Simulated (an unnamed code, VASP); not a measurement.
Two plane-wave programs on MgCdSe2

Contents of INCAR:

```
ALGO     = Fast           # electronic algorithm
EDIFF    = 1E-6           # SCF threshold, eV
ENCUT    = 520            # plane-wave cutoff, eV
GGA      = PE             # functional
ISIF     = 2              # what is computed and relaxed
ISMEAR   = -1             # smearing method
LASPH    = True           # aspherical terms in the spheres
LCHARG   = False          # write CHGCAR
LREAL    = False          # projectors in reciprocal space
LWAVE    = False          # write WAVECAR
NBANDS   = 21             # bands
NELM     = 100            # most SCF steps
PREC     = Accurate       # precision mode
SIGMA    = 0.02           # smearing width, eV
```

KPOINTS

```
k-points
0
Gamma
  12 12 4
```

Contents of POSCAR:

```
MgCdSe2
1.0
    4.4932834515      0.0000000000      0.0000000000
   -2.2466417257      3.8912976154      0.0000000000
    0.0000000000      0.0000000000      6.6328977634
Mg Cd Se
1 1 2
Direct
    0.3333333333      0.6666666667     -0.0133059452
    0.6666666667      0.3333333333      0.4909724887
    0.3333333333      0.6666666667      0.3778118757
    0.6666666667      0.3333333333      0.8945215808
```

Input for the unnamed code:

```yaml
crystal:
  lattice:
    - [4.4932834515, 0.0, 0.0]
    - [-2.2466417257, 3.8912976154, 0.0]
    - [0.0, 0.0, 6.6328977634]
  atoms:
    - { symbol: Mg, position: [0.3333333333, 0.6666666667, -0.0133059452] }
    - { symbol: Cd, position: [0.6666666667, 0.3333333333, 0.4909724887] }
    - { symbol: Se, position: [0.3333333333, 0.6666666667, 0.3778118757] }
    - { symbol: Se, position: [0.6666666667, 0.3333333333, 0.8945215808] }
kpoints:
  mp_grid: { grid: [12, 12, 4] }
  band_path:
    path:
      - [0.0, 0.0, 0.0]
      - [0.5, 0.0, 0.0]
      - [0.3333333333, 0.3333333333, 0.0]
      - [0.0, 0.0, 0.5]
      - [0.5, 0.0, 0.5]
      - [0.3333333333, 0.3333333333, 0.5]
    npoints: 1
hamiltonian:
  xc: pbe
scf:
  occupations: { method: fermi_dirac, width: 0.02 }
  n_extra_bands: 5
output:
  forces: true
  stress: true
  eigenvalues: true
```

Change from the starting cell: epitaxial_xy strain +4.9%.

Alike in both runs: task single point; functional PBE; k mesh 12 × 12 × 4; occupations fermi-dirac, width 0.02 eV; no spin polarisation.

|  | VASP | unnamed code |
| --- | --- | --- |
| version | VASP 6.6.1 | unnamed code |
| potentials or method | VASP PAW PBE potentials, release 64 (Mg, Cd, Se) | plane waves, PAW |
| plane-wave cutoff (eV) | 520 | 420 |
| valence electrons in the cell | 26 | 62 |

|  | VASP | unnamed code | unnamed code less VASP |
| --- | --- | --- | --- |
| gap on the k mesh at the Fermi level (eV) | 1.04 | 1.04 | +0.006 |
| pressure (GPa) | -1.0 | -1.1 | -0.10 |
| largest component of the traceless stress (GPa) | 2.31 | 2.29 | -0.024 |
| rms of the force components (eV/Å) | 0.025 | 0.016 | -0.0090 |

Atom by atom the forces differ by 0.012 eV/Å (rms over components). The two sets of potentials don't hold the same shells in valence.

A k mesh can miss the band edges.
